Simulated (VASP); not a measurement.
Level of theory: PBE GGA, VASP's PBE PAW potentials (set 64) (plane waves; VASP).

VASP input:

**KPOINTS**
```
Automatic mesh
0
Gamma
1 1 1
0 0 0
```

File POSCAR:
```
Ga31SnAs31
1
   11.5222104216     0.0000000000     0.0000000000
    0.0000000000    11.5222104216     0.0000000000
    0.0000000000     0.0000000000    11.5222104216
Ga As Sn
31 31 1
Direct
  0.4975768144   0.0012213540   0.0013743475
  0.7492295233   0.2509083360   0.9975616682
  0.7493429783   0.9978570031   0.2511338369
  0.0002977005   0.9998067657   0.9998891438
  0.2495363479   0.2488171948   0.0008530132
  0.5006080718   0.4993508635   0.9986599441
  0.7512074657   0.7508234980   0.0006451319
  0.2495102922   0.0006804849   0.2488986663
  0.4944234278   0.2437234173   0.2437146319
  0.7570112331   0.5066301378   0.2429369265
  0.5007092667   0.9988516455   0.4993778583
  0.7558525152   0.2441385952   0.5057575460
  0.7511927102   0.0008200223   0.7503794260
  0.9990027116   0.5024691118   0.0012686195
  0.2493199807   0.7507221029   0.9997983174
  0.0023207056   0.2508765204   0.2512237651
  0.2480900151   0.5018011174   0.2503858430
  0.4981707231   0.7521356315   0.2503459594
  0.9989202414   0.0011217738   0.5027122232
  0.2480536461   0.2503237828   0.5019606432
  0.7497064319   0.7521067528   0.5018627997
  0.2493577889   0.9997193059   0.7507289996
  0.4979666378   0.2501838106   0.7522753257
  0.7499714103   0.5020527140   0.7521750212
  0.9996401511   0.7506354959   0.2488204713
  0.0012443132   0.4993205868   0.4995089391
  0.2489333378   0.7510724902   0.5029311725
  0.9994755566   0.2487442362   0.7505070103
  0.2487913767   0.5027591647   0.7511922813
  0.4972963481   0.7512596950   0.7512021819
  0.0002315795   0.7507643165   0.7507052553
  0.6282760936   0.1251031904   0.1251158900
  0.8750975935   0.3719447726   0.1250421056
  0.8749990978   0.1251143082   0.3724535701
  0.1246617305   0.1249909809   0.1250978524
  0.3750987444   0.3768008884   0.1257224119
  0.6231550292   0.6251694192   0.1255056001
  0.8751461177   0.8753867608   0.1250803420
  0.3750440836   0.1256894516   0.3767638114
  0.8745363802   0.6251152228   0.3767328742
  0.6231178885   0.1257283735   0.6251255622
  0.8744168101   0.3767356955   0.6251346470
  0.8751263815   0.1249460133   0.8752518033
  0.1246462187   0.6256106691   0.1249472955
  0.3743351520   0.8754936140   0.1249523671
  0.1258921649   0.3753181050   0.3753316688
  0.3725218666   0.6276197362   0.3722426681
  0.6247817791   0.8742676347   0.3752377857
  0.1246027855   0.1248567863   0.6257074177
  0.3725162138   0.3721792727   0.6277985569
  0.6279880497   0.6276059834   0.6277748836
  0.8751036886   0.8755198438   0.6256881422
  0.3743050586   0.1247759877   0.8756776266
  0.6247862160   0.3752999110   0.8741220716
  0.8752422518   0.6257788339   0.8756752195
  0.1244490592   0.8757399252   0.3759598178
  0.1243875865   0.6252581483   0.6252563349
  0.3748985777   0.8756760522   0.6252152212
  0.1243815775   0.3757142196   0.8757161870
  0.3747869950   0.6252435320   0.8755945004
  0.6242309108   0.8758739435   0.8756675812
  0.1250037770   0.8750169309   0.8750388423
  0.5224508180   0.4776308661   0.4779243724
```

**INCAR**
```
LCHARG = .FALSE.
LWAVE = .FALSE.
GGA = PE   ! PBE
LHYPERFINE = .TRUE.
LREAL = Auto
LASPH = .TRUE.
SIGMA = 0.05
NUPDOWN = 2
ISMEAR = 0
ALGO = Fast   ! Davidson, then RMM-DIIS
PREC = Normal
LORBIT = 11
ENCUT = 400
ISPIN = 2   ! spin-polarised
EDIFF = 1E-6
SYSTEM = Ga31SnAs31
ISYM = 0
NELM = 100   ! most electronic steps
MAGMOM = 63*0.0317
LMAXMIX = 4
NELMIN = 4
```

POTCAR, in this order: Ga As Sn (PBE.64 set). Program: vasp_gam. Read from the step before: WAVECAR.

What VASP printed:

OUTCAR:
```
 ion  position               nearest neighbor table
   1  0.498  0.001  0.001-  53 2.48  45 2.48  61 2.51  32 2.52
   2  0.749  0.251  0.998-  54 2.48  43 2.49  32 2.49  33 2.49
   3  0.749  0.998  0.251-  48 2.48  34 2.49  38 2.49  32 2.49
   4  0.000  1.000  1.000-  62 2.49  35 2.49  38 2.49  43 2.49
   5  0.250  0.249  0.001-  35 2.48  53 2.49  59 2.51  36 2.52
   6  0.501  0.499  0.999-  54 2.48  60 2.49  36 2.50  37 2.50
   7  0.751  0.751  0.001-  38 2.48  55 2.49  61 2.51  37 2.52
   8  0.250  0.001  0.249-  35 2.48  45 2.49  56 2.51  39 2.52
   9  0.494  0.244  0.244-  36 2.47  39 2.47  32 2.47
  10  0.757  0.507  0.243-  40 2.46  37 2.46  33 2.47
  11  0.501  0.999  0.499-  48 2.48  58 2.49  41 2.50  39 2.50
  12  0.756  0.244  0.506-  41 2.47  42 2.47  34 2.47
  13  0.751  0.001  0.750-  43 2.48  52 2.49  61 2.51  41 2.52
  14  0.999  0.502  0.001-  44 2.48  55 2.48  59 2.51  33 2.52
  15  0.249  0.751  1.000-  62 2.48  44 2.49  45 2.49  60 2.50
  16  0.002  0.251  0.251-  46 2.48  35 2.49  34 2.49  33 2.49
  17  0.248  0.502  0.250-  47 2.48  44 2.48  46 2.49  36 2.51
  18  0.498  0.752  0.250-  47 2.48  45 2.48  48 2.49  37 2.51
  19  0.999  0.001  0.503-  52 2.48  49 2.48  56 2.51  34 2.52
  20  0.248  0.250  0.502-  50 2.48  49 2.48  46 2.49  39 2.51
  21  0.750  0.752  0.502-  51 2.48  52 2.48  48 2.49  40 2.51
  22  0.249  1.000  0.751-  62 2.48  49 2.49  53 2.49  58 2.50
  23  0.498  0.250  0.752-  50 2.47  53 2.48  54 2.49  41 2.51
  24  0.750  0.502  0.752-  51 2.47  55 2.48  54 2.49  42 2.51
  25  1.000  0.751  0.249-  38 2.48  44 2.49  56 2.51  40 2.52
  26  0.001  0.499  0.500-  46 2.48  57 2.49  42 2.50  40 2.50
  27  0.249  0.751  0.503-  57 2.48  58 2.48  56 2.50  47 2.51
  28  0.999  0.249  0.751-  43 2.48  49 2.49  59 2.51  42 2.52
  29  0.249  0.503  0.751-  57 2.48  60 2.48  59 2.50  50 2.51
  30  0.497  0.751  0.751-  58 2.48  60 2.48  61 2.50  51 2.51
  31  0.000  0.751  0.751-  62 2.48  52 2.49  55 2.49  57 2.50
  32  0.628  0.125  0.125-   9 2.47   2 2.49   3 2.49   1 2.52
  33  0.875  0.372  0.125-  10 2.47   2 2.49  16 2.49  14 2.52
  34  0.875  0.125  0.372-  12 2.47   3 2.49  16 2.49  19 2.52
  35  0.125  0.125  0.125-   5 2.48   8 2.48  16 2.49   4 2.49
  36  0.375  0.377  0.126-   9 2.47   6 2.50  17 2.51   5 2.52
  37  0.623  0.625  0.126-  10 2.46   6 2.50  18 2.51   7 2.52
  38  0.875  0.875  0.125-   7 2.48  25 2.48   3 2.49   4 2.49
  39  0.375  0.126  0.377-   9 2.47  11 2.50  20 2.51   8 2.52
...
```

File OSZICAR:
```
       N       E                     dE             d eps       ncg     rms          rms(c)
DAV:   1    -0.253371595921E+03   -0.25337E+03   -0.52821E-05   784   0.222E-02    0.672E-03
RMM:   2    -0.253371588267E+03    0.76539E-05   -0.18659E-05   704   0.698E-03    0.296E-03
RMM:   3    -0.253371586722E+03    0.15447E-05   -0.24091E-05   642   0.490E-03    0.215E-03
RMM:   4    -0.253371586743E+03   -0.20736E-07   -0.24968E-06   517   0.242E-03
   1 F= -.25337159E+03 E0= -.25337154E+03  d E =-.923470E-04  mag=     2.0000
```

OUTCAR:
```
------------------------ aborting loop because EDIFF is reached ----------------------------------------
  FORCE on cell =-STRESS in cart. coord.  units (eV):
  Direction    XX          YY          ZZ          XY          YZ          ZX
  --------------------------------------------------------------------------------------
  Total       11.5022420     11.4733541     11.4999777      2.1946206     -2.1839389      2.1648042
  in kB       12.0471876     12.0169312     12.0448161      2.2985960     -2.2874081      2.2673669
  external PRESSURE =      12.0363116 kB  Pullay stress =       0.0000000 kB
  volume of cell :     1529.70
      direct lattice vectors                 reciprocal lattice vectors
    11.522210422  0.000000000  0.000000000     0.086788903  0.000000000  0.000000000
     0.000000000 11.522210422  0.000000000     0.000000000  0.086788903  0.000000000
     0.000000000  0.000000000 11.522210422     0.000000000  0.000000000  0.086788903
 POSITION                                       TOTAL-FORCE (eV/Angst)
 -----------------------------------------------------------------------------------
      5.73318      0.01407      0.01584        -0.001947     -0.016632     -0.015940
      8.63278      2.89102     11.49412        -0.004975      0.007770      0.013856
      8.63409     11.49752      2.89362         0.002301      0.015676      0.006757
      0.00343     11.51998     11.52093        -0.000033      0.000940     -0.003709
      2.87521      2.86692      0.00983        -0.005903      0.004869     -0.009034
      5.76811      5.75363     11.50677         0.002372      0.002469      0.003475
      8.65557      8.65115      0.00743        -0.007646     -0.002482     -0.012807
      2.87491      0.00784      2.86786        -0.006464     -0.002286      0.004822
      5.69685      2.80823      2.80813        -0.012716     -0.009868     -0.004194
      8.72244      5.83750      2.79917         0.002046      0.006722     -0.003528
      5.76928     11.50898      5.75394        -0.003554      0.006350      0.000948
      8.70909      2.81302      5.82744        -0.000317     -0.001074      0.008540
      8.65540      0.00945      8.64603        -0.004352     -0.008380      0.011293
     11.51072      5.78955      0.01462         0.008498      0.005604     -0.021712
      2.87272      8.64998     11.51989        -0.005436      0.006055      0.005783
      0.02674      2.89065      2.89465        -0.020407     -0.002837     -0.001128
      2.85855      5.78186      2.88500         0.000506      0.003174     -0.008164
      5.74003      8.66627      2.88454         0.002632      0.002300     -0.007381
     11.50977      0.01293      5.79236         0.008699     -0.015399      0.008402
      2.85813      2.88428      5.78370         0.001530     -0.007884     -0.002292
      8.63828      8.66593      5.78257         0.009613     -0.000976     -0.005153
      2.87315     11.51898      8.65006        -0.006077      0.005401      0.011717
      5.73768      2.88267      8.66787         0.009149     -0.011342     -0.001437
      8.64133      5.78476      8.66672         0.011183     -0.009318      0.009161
     11.51806      8.64898      2.86696         0.006945      0.009608      0.004780
      0.01434      5.75328      5.75545        -0.004680      0.003990     -0.001653
      2.86826      8.65402      5.79488         0.011796     -0.001356      0.008148
     11.51617      2.86608      8.64750         0.005419      0.004340      0.009039
      2.86663      5.79290      8.65540         0.019197      0.009662     -0.013473
      5.72995      8.65617      8.65551        -0.013094     -0.023227     -0.007759
      0.00267      8.65046      8.64978        -0.006801      0.008233      0.012922
      7.23913      1.44147      1.44161         0.004151     -0.009578     -0.008484
     10.08306      4.28563      1.44076         0.006439      0.005642     -0.007562
     10.08192      1.44159      4.29149         0.005870     -0.005902      0.005076
      1.43638      1.44017      1.44140         0.009309      0.007593      0.006627
      4.32197      4.34158      1.44860         0.002208      0.001677     -0.002526
      7.18012      7.20333      1.44610        -0.000581      0.002281     -0.003701
     10.08362     10.08639      1.44120        -0.008474     -0.008253      0.005267
      4.32134      1.44822      4.34115         0.000323     -0.000471      0.000671
     10.07659      7.20271      4.34080         0.002226      0.002760      0.006875
      7.17970      1.44867      7.20283        -0.001504     -0.001065     -0.003338
     10.07521      4.34083      7.20293         0.000695      0.004037     -0.001755
     10.08339      1.43965     10.08484        -0.005485      0.003740     -0.003460
      1.43620      7.20842      1.43967         0.000025      0.003574     -0.007021
      4.31317     10.08762      1.43973         0.000128      0.005473     -0.008535
      1.45056      4.32449      4.32465        -0.007404     -0.003140      0.005901
      4.29228      7.23157      4.28906         0.005290     -0.007236     -0.004579
      7.19887     10.07350      4.32357         0.002132      0.005788      0.004045
      1.43570      1.43863      7.20953         0.002325     -0.004561     -0.001123
      4.29221      4.28833      7.23363        -0.008425     -0.003534     -0.006129
      7.23581      7.23141      7.23335         0.004126      0.004852     -0.004126
     10.08313     10.08792      7.20931         0.006394     -0.000256      0.001029
      4.31282      1.43770     10.08974        -0.000695     -0.000764      0.000430
      7.19892      4.32428     10.07182         0.002594     -0.001327      0.010052
     10.08473      7.21036     10.08971         0.005742     -0.001899     -0.000681
      1.43393     10.09046      4.33189         0.002816     -0.008754      0.001122
      1.43322      7.20436      7.20434        -0.009836      0.000389      0.009085
      4.31966     10.08972      7.20386        -0.010883      0.001483      0.007290
      1.43315      4.32906     10.09019         0.004519      0.009562     -0.003503
      4.31837      7.20419     10.08878        -0.007406      0.008767      0.006173
      7.19252     10.09200     10.08963        -0.003176     -0.008719     -0.005208
      1.44032     10.08213     10.08238         0.000621      0.002582     -0.000237
      6.01979      5.50336      5.50675        -0.001547      0.005159      0.002048
 -----------------------------------------------------------------------------------
    total drift:                                0.084056     -0.111578     -0.098678
  FREE ENERGIE OF THE ION-ELECTRON SYSTEM (eV)
  ---------------------------------------------------
  free  energy   TOTEN  =      -253.3715867430 eV

  energy  without entropy=     -253.3714943959  energy(sigma->0) =     -253.37154057

 total charge

# of ion       s       p       d       tot
------------------------------------------
    1        1.078   1.124   0.123   2.326
    2        1.080   1.139   0.127   2.346
    3        1.079   1.140   0.127   2.346
    4        1.079   1.131   0.125   2.335
    5        1.081   1.118   0.122   2.322
    6        1.080   1.135   0.125   2.340
    7        1.081   1.118   0.122   2.322
    8        1.081   1.119   0.122   2.322
    9        1.127   0.987   0.094   2.208
   10        1.127   0.990   0.095   2.212
   11        1.080   1.135   0.125   2.340
   12        1.128   0.985   0.094   2.207
   13        1.081   1.119   0.122   2.323
   14        1.079   1.124   0.124   2.326
   15        1.078   1.131   0.126   2.335
   16        1.080   1.139   0.127   2.346
   17        1.079   1.143   0.127   2.349
   18        1.079   1.143   0.127   2.350
   19        1.079   1.125   0.124   2.327
   20        1.079   1.143   0.127   2.349
   21        1.079   1.142   0.127   2.349
...
```
(Selected blocks of OUTCAR.)

The supercell is sampled at Γ alone, which is coarse: total energies, pressure and levels can be off, energies of defects by several tenths of an eV.

The cell is a supercell with a defect, built from GaAs (zinc blende): Sn_Ga-vac_As.

NUPDOWN = 2 forces a triplet on this neutral cell with an even number of electrons. The lowest empty spin-down level (2.64 eV) lies below the highest filled spin-up level (2.89 eV), so the triplet is probably an excited state, with the singlet lower in energy.
